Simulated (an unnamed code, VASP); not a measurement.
# HfO2: VASP beside the unnamed code, part 2 of 2

Aim: how closely do two programs agree when they are given the same cell, functional and k mesh? The structure shown is the end of the unnamed-code relaxation below.

VASP 6.6.1 and the unnamed code.

So far: The structure; the unnamed code: relaxation, PBEsol; VASP: single point, PBEsol, pair 1; Comparison.

### 5. The unnamed code: relaxation, PBEsol

Level of this step: the unnamed code beside VASP: Kohn-Sham DFT, plane waves, PBEsol (unnamed code).

This run makes the geometry at which the two programs are then compared.

The structure compared here is the end of the unnamed-code relaxation.

Contents of input.yaml:

```yaml
crystal:
  lattice:
    - [3.0838318827, 0.0, 0.0]
    - [-1.5419159413, 2.6706767514, 0.0]
    - [0.0, 0.0, 28.7]
  atoms:
    - { symbol: Hf, position: [0.3333333333, 0.6666666667, 0.3484320557] }
    - { symbol: O, position: [0.6666666667, 0.3333333333, 0.3887640473] }
    - { symbol: O, position: [0.6666666667, 0.3333333333, 0.3081000642] }
  periodic: [true, true, false]
kpoints:
  mp_grid: { grid: [12, 12, 1] }
hamiltonian:
  xc: pbesol
scf:
  occupations: { method: gaussian, width: 0.02 }
output:
  forces: true
  stress: true
  eigenvalues: true
  write_density: true
  write_potential: true
  elf: true
  volumetric_format: npy
relax:
  adjacent_minimum: "off"
  f_tol: 0.005
  max_steps: 80
  cell: { stress_2d_tol: 0.02 }
```

Run with:

```bash
$ dft run input.yaml --threads 8 --pin off --max-ram 14336MiB --backend cpu --events-out ev --progress --plain --runs-dir out
```

Numbers of over 12 decimals in the logs are rounded to 6 here.

The log of the run:

```text
[...]
Crystal: 3 atoms, lattice volume = 236.371 Å³
Basis set: ecut = 420 eV, 4607 PW (Γ), exchange–correlation on 48×48×384 points (8 copies of the dense FFT grid, shifted against one another)
Bands: 23, of which v1, the nominal top of the filled ones, is band 19 counted from 1 (18 counted from 0)
Symmetry: 12 space group operations
[...]
--- Relaxed structure (1 steps of the walk, 1 accepted, 1 SCFs on fresh bases) ---
[...]
cell:  # Å, volume = 236.3708 Å³
    - [3.083832, -2.8867463329607032e-11, 0.0]
    - [-1.541916, 2.670677, 0.0]
    - [0.0, 0.0, 28.7]
  atoms:
    - { symbol: Hf, position: [0.333333, 0.666667, 0.348432] }
    - { symbol: O, position: [0.666667, 0.333333, 0.388764] }
    - { symbol: O, position: [0.666667, 0.333333, 0.308100] }
[key lines of the parts left out:]
SCF converged after 6 iterations
Free energy (F): -16722.836836 eV
Fermi energy:    -7.223929 eV
P = ½ c Tr σ = -0.0037 N/m
```

Wall time 4.8 s (8 threads of Arm Neoverse V1, shared host); peak memory 0.69 GiB.

### 6. VASP: single point, PBEsol, pair 2

The same cell, functional, mesh and smearing now go to VASP, with its own data sets.

Contents of INCAR:

```
SYSTEM = HfO2
PREC = Accurate
ENCUT = 520
EDIFF = 1E-06
NELM = 120
ISMEAR = 0
SIGMA = 0.02
LREAL = .FALSE.
ALGO = Normal
GGA = PS
NBANDS = 17
LASPH = .TRUE.
LORBIT = 11
LWAVE = .FALSE.
LCHARG = .FALSE.
ISIF = 2
LDIPOL = .TRUE.
IDIPOL = 3
DIPOL = 0.5 0.5 0.348
LVHAR = .TRUE.
GGA_COMPAT = .FALSE.
EFERMI = MIDGAP
NELMDL = -8
KPAR = 2
```

Contents of POSCAR:

```
HfO2
1.0
    3.0838318827      0.0000000000      0.0000000000
   -1.5419159413      2.6706767514      0.0000000000
    0.0000000000      0.0000000000     28.7000000000
Hf O
1 2
Direct
    0.3333333333      0.6666666667      0.3484320557
    0.6666666667      0.3333333333      0.3887640473
    0.6666666667      0.3333333333      0.3081000642
```

Contents of KPOINTS:

```
Automatic mesh
0
Gamma
12 12 1
0 0 0
```

The projector-augmented-wave data sets are Hf_pv and O (PBE family, release 64).

Run with:

```bash
$ mpirun -np 2 vasp_std
```

The log of the run:

```text
[banner, memory and clock lines left out]
running    2 mpi-ranks, on    1 nodes
[...]
[... a notice as in an earlier step ...]

 LDA part: xc-table for (Slater+PW92), standard interpolation
 POSCAR, INCAR and KPOINTS ok, starting setup
[...]
entering main loop
       N       E                     dE             d eps       ncg     rms          rms(c)
DAV:   1     0.141360671859E+03    0.14136E+03   -0.10360E+04   798   0.958E+02
DAV:   2    -0.150109760921E+02   -0.15637E+03   -0.15011E+03   870   0.221E+02
DAV:   3    -0.339599801348E+02   -0.18949E+02   -0.18885E+02   825   0.789E+01
DAV:   4    -0.342695925070E+02   -0.30961E+00   -0.30868E+00   947   0.111E+01
[...]
DAV:  24    -0.293284578903E+02   -0.26724E-05   -0.74924E-08   682   0.786E-04    0.129E-04
DAV:  25    -0.293284589952E+02   -0.11049E-05   -0.12196E-08   587   0.376E-04    0.232E-04
DAV:  26    -0.293284593486E+02   -0.35336E-06   -0.30603E-09   542   0.214E-04
   1 F= -.29328459E+02 E0= -.29328459E+02  d E =0.000000E+00
```

Hardware: 2 MPI ranks of AMD EPYC 9R45 (Zen 5), shared host.

From OUTCAR (step 6):

```text
  Total       -0.4584103     -0.4584103     -0.3666084     -0.0000000      0.0000000      0.0000000
  in kB       -3.1072129     -3.1072129     -2.4849582     -0.0000000      0.0000000      0.0000000
  external PRESSURE =      -2.8997947 kB  Pullay stress =       0.0000000 kB

 POSITION                                       TOTAL-FORCE (eV/Angst)
 -----------------------------------------------------------------------------------
     -0.00000      1.78045     10.00000        -0.000000      0.000000      0.000000
      1.54192      0.89023     11.15753         0.000000      0.000000     -0.135577
      1.54192      0.89023      8.84247        -0.000000      0.000000      0.135577
 -----------------------------------------------------------------------------------
    total drift:                               -0.000000      0.000000      0.000029

  FREE ENERGIE OF THE ION-ELECTRON SYSTEM (eV)
  ---------------------------------------------------
  free  energy   TOTEN  =       -29.3284593486 eV

  energy  without entropy=      -29.3284593486  energy(sigma->0) =      -29.32845935

[... 3 further parts left out ...]
[key lines of the parts left out:]
E-fermi :  -5.5941
```

The run ends at a pressure of -0.29 GPa, with forces up to 0.14 eV/Å.

### 7. Differences

What differs besides the data sets and the points named for the pairs above, as far as they apply: the data sets hold 38 valence electrons in the unnamed code (on its default PAW (the set named soft_2) files) and 22 in VASP. Total energies have different zeros and are not compared.

Both answers:

```tsv
quantity	unnamed code	VASP	difference
gap on the k mesh (eV)	2.004	1.970	+0.034
```

Forces (eV/Å; atoms numbered as in POSCAR):

```tsv
atom	unnamed code x, y, z	VASP x, y, z
Hf1	0.000, 0.000, 0.000	0.000, 0.000, 0.000
O2	0.000, 0.000, 0.000	0.000, 0.000, -0.136
O3	0.000, 0.000, 0.000	0.000, 0.000, 0.136
```

The forces differ by 64 meV/Å r.m.s., where the r.m.s. force is 0.000 eV/Å in the unnamed code and 0.064 eV/Å in VASP: the atoms lie near their places of rest in the unnamed code, so a percentage would say little (all taken over all components). A gap on the mesh is an upper bound, since the band edges may lie between its points; neither run holds spin-orbit coupling, which can move the band edges of a compound of Hf. Where the cell holds vacuum, a pressure given here is an average over it and none of the material.

### 8. The unnamed code: relaxation, PBEsol

This run makes the geometry at which the two programs are then compared.

The structure compared here is the end of the unnamed-code relaxation.

Contents of input.yaml:

```yaml
crystal:
  lattice:
    - [3.2187400157, -1.8312e-06, 0.0]
    - [-1.6093715936, 2.7875070001, 0.0]
    - [0.0, 0.0, 28.7]
  atoms:
    - { symbol: Hf, position: [0.2222203933, 0.7777764596, 0.3484317503] }
    - { symbol: O, position: [0.5555565031, 0.4444465785, 0.3820658735] }
    - { symbol: O, position: [0.8888897702, 0.1111102953, 0.3147985434] }
  periodic: [true, true, false]
kpoints:
  mp_grid: { grid: [9, 9, 1] }
hamiltonian:
  xc: pbesol
scf:
  occupations: { method: fixed }
output:
  forces: true
  stress: true
  eigenvalues: true
relax:
  adjacent_minimum: "off"
  f_tol: 0.001
  max_steps: 60
  cell: { stress_2d_tol: 0.002 }
```

Run with:

```bash
$ dft run input.yaml --threads 8 --pin off --max-ram 14336MiB --backend cpu --events-out ev --progress --plain --runs-dir out
```

The log of the run:

```text
[...]
--- Relaxed structure (3 steps of the walk, 3 accepted, 1 SCFs on fresh bases) ---
[...]
cell:  # Å, volume = 257.5229 Å³
    - [3.218857, -6.681316385145358e-11, 0]
    - [-1.609428, 2.787612, 0]
    - [0, 0, 28.7]
  atoms:
    - { symbol: Hf, position: [0.222222, 0.7777777778, 0.348432] }
    - { symbol: O, position: [0.555556, 0.444444, 0.382060] }
    - { symbol: O, position: [0.888889, 0.111111, 0.314804] }
[key lines of the parts left out:]
SCF converged after 9 iterations
Free energy (F): -16724.458395 eV
Fermi energy:    -7.937418 eV
P = ½ c Tr σ = 0.0003 N/m
```

Elapsed: 4 s, on 8 threads of Arm Neoverse V1, shared host; peak memory 0.69 GiB.

### 9. VASP: single point, PBEsol, pair 3

The same cell, functional and mesh now go to VASP, with its own data sets.

INCAR: that of step 6 with these lines changed.

```diff
@@ -6,3 +6,3 @@
 ISMEAR = 0
-SIGMA = 0.02
+SIGMA = 0.01
 LREAL = .FALSE.
```

Contents of POSCAR:

```
HfO2
1.0
    3.2188565439     -0.0000000001      0.0000000000
   -1.6094282719      2.7876115382      0.0000000000
    0.0000000000      0.0000000000     28.7000000000
Hf O
1 2
Direct
    0.2222222222      0.7777777778      0.3484320557
    0.5555555555      0.4444444445      0.3820603314
    0.8888888889      0.1111111111      0.3148037800
```

Contents of KPOINTS:

```
Automatic mesh
0
Gamma
9 9 1
0 0 0
```

Run with:

```bash
$ mpirun -np 2 vasp_std
```

The log of the run:

```text
[... set-up lines as in an earlier step ...]
 entering main loop
       N       E                     dE             d eps       ncg     rms          rms(c)
DAV:   1     0.149733322532E+03    0.14973E+03   -0.10256E+04   512   0.956E+02
DAV:   2    -0.134868850297E+02   -0.16322E+03   -0.15664E+03   560   0.217E+02
DAV:   3    -0.356442944621E+02   -0.22157E+02   -0.22099E+02   504   0.831E+01
DAV:   4    -0.360073380630E+02   -0.36304E+00   -0.36227E+00   581   0.123E+01
[...]
DAV:  24    -0.310132963251E+02   -0.24929E-05   -0.98465E-08   493   0.121E-03    0.163E-03
DAV:  25    -0.310132985681E+02   -0.22431E-05   -0.11851E-08   459   0.563E-04    0.741E-04
DAV:  26    -0.310132993162E+02   -0.74808E-06   -0.51831E-09   403   0.373E-04
   1 F= -.31013299E+02 E0= -.31013299E+02  d E =0.000000E+00
```

Parts of OUTCAR (step 9):

```text
  Total       -0.7147571     -0.7147571     -0.4220386      0.0000000     -0.0000000      0.0000000
  in kB       -4.4468582     -4.4468582     -2.6257113      0.0000000     -0.0000000      0.0000000
  external PRESSURE =      -3.8398092 kB  Pullay stress =       0.0000000 kB

 POSITION                                       TOTAL-FORCE (eV/Angst)
 -----------------------------------------------------------------------------------
     -0.53648      2.16814     10.00000        -0.000000      0.000000      0.000000
      1.07295      1.23894     10.96513        -0.000000     -0.000000     -0.192560
      2.68238      0.30973      9.03487         0.000000     -0.000000      0.192560
 -----------------------------------------------------------------------------------
    total drift:                                0.000002     -0.000001      0.000067

  FREE ENERGIE OF THE ION-ELECTRON SYSTEM (eV)
  ---------------------------------------------------
  free  energy   TOTEN  =       -31.0132993162 eV

  energy  without entropy=      -31.0132993162  energy(sigma->0) =      -31.01329932

[... 1 part as in an earlier step ...]

[... 2 further parts left out ...]
[key lines of the parts left out:]
E-fermi :  -4.1330
```

The run ends at a pressure of -0.38 GPa, with forces up to 0.19 eV/Å.

### 10. Comparison

What differs besides the data sets and the points named for the pairs above, as far as they apply: the data sets hold 38 valence electrons in the unnamed code (on its default PAW (the set named soft_2) files) and 22 in VASP. Total energies have different zeros and are not compared.

Both answers:

```tsv
quantity	unnamed code	VASP	difference
gap on the k mesh (eV)	4.898	4.915	-0.017
```

Forces (eV/Å; atoms numbered as in POSCAR):

```tsv
atom	unnamed code x, y, z	VASP x, y, z
Hf1	0.000, 0.000, 0.000	0.000, 0.000, 0.000
O2	0.000, 0.000, 0.000	0.000, 0.000, -0.193
O3	0.000, 0.000, 0.000	0.000, 0.000, 0.193
```

The forces differ by 91 meV/Å r.m.s., where the r.m.s. force is 0.000 eV/Å in the unnamed code and 0.091 eV/Å in VASP: the atoms lie near their places of rest in the unnamed code, so a percentage would say little (all taken over all components). A gap on the mesh is an upper bound, since the band edges may lie between its points; neither run holds spin-orbit coupling, which can move the band edges of a compound of Hf. Where the cell holds vacuum, a pressure given here is an average over it and none of the material.

### 11. Outcome

| Item | Value |
| --- | --- |
| r.m.s. force difference (single point, PBEsol, pair 1) | 91 meV/Å |
| r.m.s. force difference (single point, PBEsol, pair 2) | 64 meV/Å |
| r.m.s. force difference (single point, PBEsol, pair 3) | 91 meV/Å |

**Reading.** The r.m.s. force difference is 91 meV/Å (single point, PBEsol, pair 1), beyond the 12 meV/Å picked in this series as the mark of a large difference. The data sets hold unlike numbers of valence electrons (38 in the unnamed code and 22 in VASP), so part of the differences may come from the potentials. What causes the difference of the single point, PBEsol, pair 1 pair stays open here. What causes the difference of the single point, PBEsol, pair 2 pair stays open here. What causes the difference of the single point, PBEsol, pair 3 pair stays open here. 8 further pairs of this series are not shown here. Such differences can come from data sets, numerical settings and the points named under the comparisons, not from the functional's error against experiment.

[Lines on the potential files, build, host, timing and source positions are cut from VASP's logs without a mark.]

[Logs are printed without paths, hosts, clocks, repeated set-up lines and the standing remarks that a program may print on its own settings, such as how far it seeks lower states.]

[Hosts, paths, dates, database ids (printed as entryN), source tags and the programs' standing remarks are cut or masked in the printed files.]

[VASP runs that did not converge can be left out without a line of their own.]
